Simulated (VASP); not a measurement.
These are PBEsol GGA, VASP's PBE PAW potentials (set 64) (plane waves; VASP 6.6.1) values and carry that method's errors.

VASP ran on this input.

File KPOINTS:
```
Automatic mesh
0
Gamma
17 17 17
0 0 0
```

### INCAR
```
ALGO = Normal
EDIFF = 1E-6
EDIFFG = -0.02
ENCUT = 620
GGA = PS
IBRION = 2
ISIF = 3
ISMEAR = 1
LASPH = .TRUE.
LCHARG = .FALSE.
LREAL = .FALSE.
LWAVE = .FALSE.
NELM = 100
NSW = 40
PREC = Accurate
PSTRESS = 100
SIGMA = 0.1
SYSTEM = Li
```

### POSCAR
```
Li
1
   -1.5067904511     1.5067904511     1.5067904511
    1.5067904511    -1.5067904511     1.5067904511
    1.5067904511     1.5067904511    -1.5067904511
Li
1
Direct
  0.0000000000   1.0000000000   1.0000000000
```

POTCAR, in this order: Li_sv (PBE.64 set). Program: vasp_std.

### Question
Predict the energy per atom (σ→0) and band gap (on the k-mesh).

### Answer

| Item | Result |
|---|---|
| energy per atom (σ→0) | -1.805 eV/atom |
| band gap (on the k-mesh) | none (metal, semimetal or under 0.01 eV) |

**OSZICAR**
```
...
DAV:   4    -0.180035219566E+01   -0.19486E-02   -0.19481E-02  2180   0.108E+00
DAV:   5    -0.180037385980E+01   -0.21664E-04   -0.21664E-04  2015   0.871E-02    0.337E-01
DAV:   6    -0.180248360350E+01   -0.21097E-02   -0.16407E-03  1875   0.325E-01    0.224E-01
DAV:   7    -0.180459335335E+01   -0.21097E-02   -0.50100E-03  1790   0.565E-01    0.516E-02
DAV:   8    -0.180460556401E+01   -0.12211E-04   -0.12547E-04  1985   0.126E-01    0.306E-03
DAV:   9    -0.180460417290E+01    0.13911E-05   -0.82864E-06  2080   0.421E-02    0.104E-03
DAV:  10    -0.180460351829E+01    0.65461E-06   -0.41801E-07  1350   0.715E-03
   1 F= -.95050496E+00 E0= -.95051357E+00  d E =-.950505E+00
```

The compound is Li in the bcc structure. It was relaxed first under an external pressure of 10 GPa. F and E0 in the last line of OSZICAR include the PV term (0.854 eV); the energy per atom in the table doesn't.
